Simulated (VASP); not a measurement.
Calculation: PBE GGA with D3 dispersion (Becke-Johnson damping), VASP's PBE PAW potentials (set 64) (plane waves; VASP).

A VASP calculation is set up with these files.

### INCAR
```
ALGO=Normal
DIPOL=0.5 0.5 0.5
EDIFF=1E-6
ENCUT=350
GGA=PE
IDIPOL=3
ISMEAR=1
IVDW=12
LASPH=.TRUE.
LCHARG=.FALSE.
LDIPOL=.TRUE.
LMAXMIX=4
LORBIT=11
LREAL=Auto
LVHAR=.TRUE.
LWAVE=.FALSE.
NELM=100
NELMIN=4
PREC=Normal
SIGMA=0.1
SYMPREC=1E-4
SYSTEM=MoS2 on Ru
```

File KPOINTS:
```
Automatic mesh
0
Gamma
 5 5 1
0 0 0
```

File POSCAR:
```
MoS2 on Ru
1
    5.4732800000     0.0000000000     0.0000000000
   -2.7366400000     4.7400000000     0.0000000000
    0.0000000000     0.0000000000    27.4934000000
Ru Mo S
16 3 6
Direct
  0.3347636068   0.1672275586   0.2875608949
  0.3348311556   0.1644396228   0.4382843262
  0.1665470637   0.3326048320   0.3613325904
  0.1809072280   0.3330558188   0.5126565725
  0.3333330000   0.6666670000   0.2871657110
  0.3333330000   0.6666670000   0.4377150675
  0.1660587682   0.8334529363   0.3613325904
  0.1521495908   0.8190927720   0.5126565725
  0.8327724414   0.1675370482   0.2875608949
  0.8355603772   0.1703925329   0.4382843262
  0.6666670000   0.3333330000   0.3610289393
  0.6666670000   0.3333330000   0.5122630465
  0.8324629518   0.6652363932   0.2875608949
  0.8296074671   0.6651688444   0.4382843262
  0.6673951680   0.8339412318   0.3613325904
  0.6669441812   0.8478504092   0.5126565725
  0.3331302957   0.0004750174   0.6516251682
  0.6673447217   0.6668697043   0.6516251682
  0.9995249826   0.3326552783   0.6516251682
  0.3333096373   0.3338772424   0.7084145184
  0.3314787546   0.3341153994   0.5934760080
  0.6661227576   0.9994323948   0.7084145184
  0.6658846006   0.9973633552   0.5934760080
  0.0005676052   0.6666903627   0.7084145184
  0.0026366448   0.6685212454   0.5934760080
```

POTCAR, in this order: Ru Mo S (PBE.64 set). Program: vasp_std. Read from the step before: WAVECAR.

The resulting files:

**OSZICAR**
```
       N       E                     dE             d eps       ncg     rms          rms(c)
DAV:   1    -0.206114973544E+03   -0.20611E+03   -0.29588E-02  2052   0.620E-01    0.651E-01
DAV:   2    -0.208447203274E+03   -0.23322E+01   -0.87790E+00  2036   0.105E+01    0.107E+01
DAV:   3    -0.206067305305E+03    0.23799E+01   -0.76168E+00  2020   0.944E+00    0.425E-01
DAV:   4    -0.206111814140E+03   -0.44509E-01   -0.45809E-01  1460   0.106E+00    0.582E-01
DAV:   5    -0.206106038303E+03    0.57758E-02   -0.32362E-02  1516   0.672E-01    0.155E-01
DAV:   6    -0.206106368132E+03   -0.32983E-03   -0.56880E-03  1524   0.240E-01    0.163E-01
DAV:   7    -0.206106137819E+03    0.23031E-03   -0.11946E-03  1492   0.136E-01    0.929E-02
DAV:   8    -0.206106105232E+03    0.32587E-04   -0.11121E-04  1476   0.377E-02    0.774E-02
DAV:   9    -0.206106091633E+03    0.13600E-04   -0.13180E-04  1620   0.408E-02    0.673E-02
DAV:  10    -0.206106050774E+03    0.40859E-04   -0.12402E-04  1556   0.403E-02    0.366E-02
DAV:  11    -0.206106040392E+03    0.10382E-04   -0.31909E-05  1532   0.216E-02    0.260E-02
DAV:  12    -0.206106036499E+03    0.38934E-05   -0.26568E-05  1612   0.191E-02    0.173E-02
DAV:  13    -0.206106034433E+03    0.20656E-05   -0.14546E-05  1428   0.143E-02    0.985E-03
DAV:  14    -0.206106033969E+03    0.46458E-06   -0.53453E-06  1100   0.944E-03
   1 F= -.21822191E+03 E0= -.21822420E+03  d E =0.685330E-02
```

OUTCAR:
```
------------------------ aborting loop because EDIFF is reached ----------------------------------------
 Edisp (eV)  -12.11588
  FORCE on cell =-STRESS in cart. coord.  units (eV):
  Direction    XX          YY          ZZ          XY          YZ          ZX
  --------------------------------------------------------------------------------------
  Total     -18.51490   -18.51490    -0.58929     0.00000     0.00000    -0.00000
  in kB     -41.58890   -41.58890    -1.32369     0.00000     0.00000    -0.00000
  external pressure =      -28.17 kB  Pullay stress =        0.00 kB
  volume of cell :      713.27
      direct lattice vectors                 reciprocal lattice vectors
     5.473280000  0.000000000  0.000000000     0.182705800  0.105485232  0.000000000
    -2.736640000  4.740000000  0.000000000     0.000000000  0.210970464  0.000000000
     0.000000000  0.000000000 27.493400000     0.000000000  0.000000000  0.036372366
 POSITION                                       TOTAL-FORCE (eV/Angst)
 -----------------------------------------------------------------------------------
      1.37461      0.79266      7.90603         0.010261     -0.010225     -0.007895
      1.38261      0.77944     12.04993         0.000055     -0.004316      0.008219
      0.00134      1.57655      9.93426         0.009296      0.002771     -0.004124
      0.07870      1.57868     14.09467        -0.003166      0.005174     -0.002639
     -0.00000      3.16000      7.89516         0.000000     -0.000000      0.017302
     -0.00000      3.16000     12.03428         0.000000     -0.000000      0.001765
     -1.37197      3.95057      9.93426        -0.002248     -0.009436     -0.004124
     -1.40880      3.88250     14.09467         0.006064      0.000155     -0.002639
      4.09951      0.79413      7.90603         0.003725      0.013998     -0.007895
      4.10695      0.80766     12.04993         0.003710      0.002206      0.008219
      2.73664      1.58000      9.92591         0.000000     -0.000000     -0.010315
      2.73664      1.58000     14.08385         0.000000     -0.000000      0.019654
      2.73579      3.15322      7.90603        -0.013985     -0.003774     -0.007895
      2.72035      3.15290     12.04993        -0.003765      0.002110      0.008219
      1.37064      3.95288      9.93426        -0.007048      0.006665     -0.004124
      1.33011      4.01881     14.09467        -0.002898     -0.005329     -0.002639
      1.82202      0.00225     17.91539        -0.000155     -0.000393     -0.006272
      1.82758      3.16096     17.91539        -0.000263      0.000331     -0.006272
      4.56032      1.57679     17.91539         0.000418      0.000062     -0.006272
      0.91060      1.58258     19.47672         0.004645     -0.000100      0.003421
      0.89992      1.58371     16.31667         0.010462     -0.002166     -0.000179
      0.91079      4.73731     19.47672        -0.002236      0.004072      0.003421
      0.91515      4.72750     16.31667        -0.003355      0.010144     -0.000179
     -1.82138      3.16011     19.47672        -0.002409     -0.003973      0.003421
     -1.81507      3.16879     16.31667        -0.007107     -0.007978     -0.000179
 -----------------------------------------------------------------------------------
    total drift:                               -0.000015      0.000027      0.001049
  FREE ENERGIE OF THE ION-ELECTRON SYSTEM (eV)
  ---------------------------------------------------
  free  energy   TOTEN  =      -218.2219142966 eV

  energy  without entropy=     -218.2287676013  energy(sigma->0) =     -218.22419873

 total charge

# of ion       s       p       d       tot
------------------------------------------
    1        0.608   0.589   6.564   7.761
    2        0.639   0.828   6.607   8.074
    3        0.640   0.830   6.600   8.069
    4        0.601   0.712   6.656   7.969
    5        0.602   0.583   6.557   7.742
    6        0.639   0.825   6.601   8.065
    7        0.640   0.830   6.600   8.069
    8        0.601   0.712   6.656   7.969
    9        0.608   0.589   6.564   7.761
   10        0.639   0.828   6.607   8.074
   11        0.643   0.836   6.601   8.080
   12        0.590   0.627   6.654   7.870
   13        0.608   0.589   6.564   7.761
   14        0.639   0.828   6.607   8.074
   15        0.640   0.830   6.600   8.069
   16        0.601   0.712   6.656   7.969
   17        0.411   0.590   4.442   5.443
   18        0.411   0.590   4.442   5.443
   19        0.411   0.590   4.442   5.443
   20        1.364   2.332   0.000   3.697
   21        1.343   2.340   0.000   3.683
   22        1.364   2.332   0.000   3.697
   23        1.343   2.340   0.000   3.683
   24        1.364   2.332   0.000   3.697
   25        1.343   2.340   0.000   3.683
--------------------------------------------------
tot         19.291  27.535 119.018 165.844
```
(Selected blocks of OUTCAR.)

The cell is a stack of two materials on one in-plane lattice.
